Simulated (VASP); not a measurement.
Consider the following.

```
CELL_PARAMETERS angstrom
      0.00000     2.76541     2.76541
      2.76541     0.00000     2.76541
      2.76541     2.76541     0.00000
ATOMIC_POSITIONS crystal
  Ti 0.75000 0.75000 0.75000
  Ti 0.50000 0.50000 0.50000
```

Method: r2SCAN meta-GGA, VASP's PBE PAW potentials (set 64) (plane waves; VASP). Run without spin polarization, with 400 eV cut-off, 13×13×13 Γ-centred mesh, tetrahedra with Blöchl corrections, potentials Ti_sv.

Task: Tabulate the total density of states up to about the Fermi level (states/eV per cell) against energy (eV; zero at the valence-band maximum or, without a gap, the Fermi level).

Result: 
| E (eV) | DOS (states/eV) |
|---|---|
| -10.00 | 0.00 |
| -9.40 | 0.00 |
| -8.91 | 0.00 |
| -8.32 | 0.00 |
| -7.72 | 0.00 |
| -7.23 | 0.00 |
| -6.64 | 0.00 |
| -6.04 | 0.00 |
| -5.55 | 0.00 |
| -4.96 | 0.12 |
| -4.37 | 0.22 |
| -3.87 | 0.31 |
| -3.28 | 0.45 |
| -2.69 | 0.78 |
| -2.19 | 3.69 |
| -1.60 | 1.93 |
| -1.00 | 1.36 |
| -0.51 | 3.98 |
| 0.08 | 6.25 |
Within 2 eV below the Fermi level the largest weight inside VASP's projection spheres is Ti d.

The structure was generated: Ti was put into the diamond type (Fd-3m), which need not be its known phase. It was relaxed first, which changed the volume by -14 %.
